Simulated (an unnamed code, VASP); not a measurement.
# SbP in two plane-wave programs, part 2 of 2

Wanted: the spread between two codes on one cell, functional and k mesh. The cell is generated by rule, not measured, and may not be a known phase. The cell is taken from a series of runs on this material, whose earlier steps may have relaxed, scaled, displaced or heated it; both programs get it as it stands.

VASP 6.6.1 and the unnamed code.

So far. Step 2 (unnamed code: single point, r2SCAN, pair 1): The run ends at a pressure of 17.07 GPa, with forces up to 2.9 eV/Å. Step 3 (VASP: single point, r2SCAN, pair 1): The run ends at a pressure of 17.55 GPa, with forces up to 3.0 eV/Å.

## Step 6: VASP: single point, r2SCAN, pair 2

Level of this step: r2SCAN; plane waves and PAW (Sb, P); invented cell (VASP).

With cell and atoms fixed, the geometry can't cause a difference; cores, projectors, grids and the points listed under the comparison can. This pair takes another cell of the material, with 8 atoms against 4 for the pair before.

Input file INCAR:

```
SYSTEM = SbP
PREC = Accurate
ENCUT = 550
EDIFF = 1E-06
NELM = 120
ISMEAR = 1
SIGMA = 0.2
LREAL = .FALSE.
ALGO = Normal
METAGGA = R2SCAN
LASPH = .TRUE.
NBANDS = 28
LORBIT = 11
LWAVE = .FALSE.
LCHARG = .FALSE.
ISIF = 2
GGA_COMPAT = .FALSE.
LMIXTAU = .TRUE.
KPAR = 2
```

Input file POSCAR:

```
SbP
1.0
    3.8101862182      0.0000029157      0.0000000000
   -0.0000050501      6.5994361162      0.0000000000
    0.0000000000      0.0000000000      7.1375046290
Sb P
4 4
Direct
    0.0000000000      0.0000000000      0.0000000000
    0.5000000000      0.5000000000      0.0000000000
    0.0000000000      0.0000000000      0.5000000000
    0.5000000000      0.5000000000      0.5000000000
    0.0000000000      0.3333333333      0.2500000000
    0.5000000000      0.8333333333      0.2500000000
    0.5000000000      0.1666666667      0.7500000000
    0.0000000000      0.6666666667      0.7500000000
```

Input file KPOINTS:

```
Automatic mesh
0
Gamma
10 6 6
0 0 0
```

PAW data sets: Sb and P (PBE family, release 64).

Launch:

```console
> mpirun -np 2 vasp_std
```

Numbers of over 12 decimals in the logs are rounded to 6 here.

What it wrote:

```text
[banner, memory and clock lines left out]
running    2 mpi-ranks, on    1 nodes
[...]
[... a notice as in an earlier step ...]

 LDA part: xc-table for (None), standard interpolation
 POSCAR, INCAR and KPOINTS ok, starting setup
[...]
entering main loop
       N       E                     dE             d eps       ncg     rms          rms(c)
DAV:   1     0.103448198856E+03    0.10345E+03   -0.15789E+04  5376   0.127E+03
DAV:   2    -0.124780190425E+03   -0.22823E+03   -0.22156E+03  6520   0.206E+02
DAV:   3    -0.142700348102E+03   -0.17920E+02   -0.17448E+02  6784   0.603E+01
DAV:   4    -0.143132482980E+03   -0.43213E+00   -0.42742E+00  6816   0.947E+00
[...]
DAV:  16    -0.136272098072E+03    0.44315E-05   -0.22037E-05  5876   0.363E-02    0.528E-03
DAV:  17    -0.136272117988E+03   -0.19916E-04   -0.60103E-06  6032   0.180E-02    0.345E-03
DAV:  18    -0.136272118508E+03   -0.52034E-06   -0.20193E-07  3204   0.253E-03
   1 F= -.13627212E+03 E0= -.13627188E+03  d E =-.707953E-03
```

OUTCAR, selected parts (step 6):

```text
  Total       -0.2807543      0.0908968      0.0191612     -0.0000003     -0.0000000      0.0000000
  in kB       -2.5063261      0.8114466      0.1710546     -0.0000025     -0.0000000      0.0000000
  external PRESSURE =      -0.5079417 kB  Pullay stress =       0.0000000 kB

 POSITION                                       TOTAL-FORCE (eV/Angst)
 -----------------------------------------------------------------------------------
      0.00000      0.00000      0.00000         0.000000      0.000000     -0.000000
      1.90509      3.29972      0.00000        -0.000000      0.000000     -0.000000
      0.00000      0.00000      3.56875        -0.000000      0.000000     -0.000000
      1.90509      3.29972      3.56875        -0.000000      0.000000     -0.000000
     -0.00000      2.19981      1.78438         0.000000     -0.028400      0.000000
      1.90509      5.49953      1.78438         0.000000     -0.028400     -0.000000
      1.90509      1.09991      5.35313        -0.000000      0.028400     -0.000000
     -0.00000      4.39962      5.35313        -0.000000      0.028400      0.000000
 -----------------------------------------------------------------------------------
    total drift:                                0.000000      0.000000     -0.000000

  FREE ENERGIE OF THE ION-ELECTRON SYSTEM (eV)
  ---------------------------------------------------
  free  energy   TOTEN  =      -136.2721185085 eV

  energy  without entropy=     -136.2714105559  energy(sigma->0) =     -136.27188252

[... 3 further parts left out ...]
[key lines of the parts left out:]
E-fermi :   7.9063
```

The run ends at a pressure of -0.05 GPa, with forces up to 0.028 eV/Å.

## Step 7: unnamed code: single point, r2SCAN, pair 2

The same cell, functional, mesh and smearing now go to the unnamed code, which takes its cutoff from its data sets.

The cell is taken from a series of runs on this material, whose earlier steps may have relaxed, scaled, displaced or heated it; both programs get it as it stands.

Input file input.yaml:

```yaml
crystal:
  lattice:
    - [3.8101862182, 2.9157e-06, 0.0]
    - [-5.0501e-06, 6.5994361162, 0.0]
    - [0.0, 0.0, 7.137504629]
  atoms:
    - { symbol: Sb, position: [0.0, 0.0, 0.0] }
    - { symbol: Sb, position: [0.5, 0.5, 0.0] }
    - { symbol: Sb, position: [0.0, 0.0, 0.5] }
    - { symbol: Sb, position: [0.5, 0.5, 0.5] }
    - { symbol: P, position: [0.0, 0.3333333333, 0.25] }
    - { symbol: P, position: [0.5, 0.8333333333, 0.25] }
    - { symbol: P, position: [0.5, 0.1666666667, 0.75] }
    - { symbol: P, position: [0.0, 0.6666666667, 0.75] }
kpoints:
  mp_grid: { grid: [10, 6, 6] }
hamiltonian:
  xc: r2scan
scf:
  occupations: { method: methfessel_paxton, width: 0.2 }
output:
  forces: true
  stress: true
  eigenvalues: true
```

Launch:

```console
> dft run input.yaml --threads 4 --pin off --max-ram 7168MiB --backend cpu --events-out ev --progress --plain --runs-dir out
```

What it wrote:

```text
[...]
Crystal: 8 atoms, lattice volume = 179.473 Å³
Basis set: ecut = 500 eV, 4495 PW (Γ), exchange–correlation on 120×200×216 points (64 copies of the dense FFT grid, shifted against one another)
Bands: 48, of which v1, the nominal top of the filled ones, is band 40 counted from 1 (39 counted from 0)
Symmetry: 16 space group operations
[...]
k-points: 96 of 360
[...]
k-point 0: bands = [... 36 lower, 9.4158, 9.4180, 9.7905, 10.0446, 10.1696, 10.9069, 11.0601, 11.9308, ... 4 higher]
  k-point 1: bands = [... 36 lower, 9.0730, 9.3363, 9.3388, 10.6842, 10.8683, 10.9595, 11.0901, 11.9623, ... 4 higher]
  k-point 2: bands = [... 36 lower, 8.8144, 9.1294, 9.1322, 10.3855, 11.4441, 11.7785, 12.0190, 12.0729, ... 4 higher]
  k-point 95: bands = [... 36 lower, 7.1890, 7.1890, 7.1890, 7.1890, 11.9355, 11.9355, 11.9355, 11.9355, ... 4 higher]
[key lines of the parts left out:]
SCF converged after 7 iterations
Free energy (F): -29030.729376 eV
Fermi energy:    10.249361 eV
P = ⅓ Tr σ = 0.0655 GPa (0.655 kbar)
```

Wall time 28 s (4 threads of Arm Neoverse V1, shared host); peak memory 1.3 GiB.

The run ends at a pressure of 0.07 GPa, with forces up to 0.028 eV/Å.

## Step 8: Comparison

What differs besides the data sets and the points named for the pairs above, as far as they apply: the data sets hold 80 valence electrons in the unnamed code (on its default PAW (the set named soft_2) files) and 40 in VASP. Total energies have different zeros and are not compared.

Both answers:

| quantity | unnamed code | VASP | difference |
| --- | --- | --- | --- |
| pressure (GPa) | 0.07 | -0.05 | +0.12 |

## Step 9: Outcome

```json
{
 "r.m.s. force difference (single point, r2SCAN, pair 1)": "3.5 % of the r.m.s. force",
 "difference in pressure (single point, r2SCAN, pair 2)": "0.12 GPa"
}
```

The r.m.s. force difference is 3.5 % of the r.m.s. force (single point, r2SCAN, pair 1), beyond the 3 % picked in this series as the mark of a large difference. The data sets hold unlike numbers of valence electrons (40 in the unnamed code and 20 in VASP and 80 in the unnamed code and 40 in VASP), so part of the differences may come from the potentials. Single point, r2SCAN, pair 1, VASP with the data sets Sb_d_GW and P: r.m.s. force difference goes from 59 to 7.6 meV/Å; the difference in pressure goes from -0.48 to 0.17 GPa. Such differences can come from data sets, numerical settings and the points named under the comparisons, not from the functional's error against experiment.

[Lines on the potential files, build, host, timing and source positions are cut from VASP's logs without a mark.]

[Logs are printed without paths, hosts, clocks, repeated set-up lines and the standing remarks that a program may print on its own settings, such as how far it seeks lower states.]

[Hosts, paths, dates, database ids (printed as entryN), source tags and the programs' standing remarks are cut or masked in the printed files.]

[VASP runs that did not converge can be left out without a line of their own.]
